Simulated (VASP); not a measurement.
OSZICAR of a VASP run on Mg2Si (antifluorite):

File OSZICAR:
```
       N       E                     dE             d eps       ncg     rms          rms(c)
DAV:   1     0.415491645027E+01    0.41549E+01   -0.26085E+03   320   0.697E+02
DAV:   2    -0.862500236267E+01   -0.12780E+02   -0.12525E+02   464   0.622E+01
DAV:   3    -0.892638015036E+01   -0.30138E+00   -0.30138E+00   464   0.100E+01
DAV:   4    -0.892801773826E+01   -0.16376E-02   -0.16376E-02   480   0.762E-01
DAV:   5    -0.892802068568E+01   -0.29474E-05   -0.29474E-05   432   0.318E-02    0.381E+00
DAV:   6    -0.845942927267E+01    0.46859E+00   -0.11783E+00   336   0.452E+00    0.221E+00
DAV:   7    -0.839628315561E+01    0.63146E-01   -0.40364E-01   408   0.287E+00    0.981E-01
DAV:   8    -0.839808129771E+01   -0.17981E-02   -0.12764E-02   360   0.841E-01    0.263E-01
DAV:   9    -0.839811712453E+01   -0.35827E-04   -0.12094E-04   488   0.893E-02    0.180E-01
DAV:  10    -0.839828098244E+01   -0.16386E-03   -0.29566E-04   336   0.108E-01    0.599E-02
DAV:  11    -0.839827812230E+01    0.28601E-05   -0.38514E-06   456   0.125E-02    0.456E-02
DAV:  12    -0.839827702769E+01    0.10946E-05   -0.45064E-05   344   0.319E-02    0.939E-03
DAV:  13    -0.839827707076E+01   -0.43075E-07   -0.22034E-06   360   0.871E-03    0.500E-03
DAV:  14    -0.839827717970E+01   -0.10894E-06   -0.24130E-07   392   0.258E-03    0.134E-03
DAV:  15    -0.839827722788E+01   -0.48182E-07   -0.42137E-08   216   0.109E-03
   1 F= -.83982772E+01 E0= -.83982772E+01  d E =0.000000E+00
```

Which electronic solver shows in the log?

It is blocked Davidson (ALGO = Normal, or the opening steps of other solvers). The INCAR had ALGO = Normal.

Can the final energy be trusted as converged?

The calculation finished and met its thresholds. It stopped with EDIFF = 1E-7, NELM = 100 (revPBE GGA, plane waves, VASP's PBE PAW potentials (set 64)).

The compound is Mg2Si in the antifluorite structure. It was relaxed first.
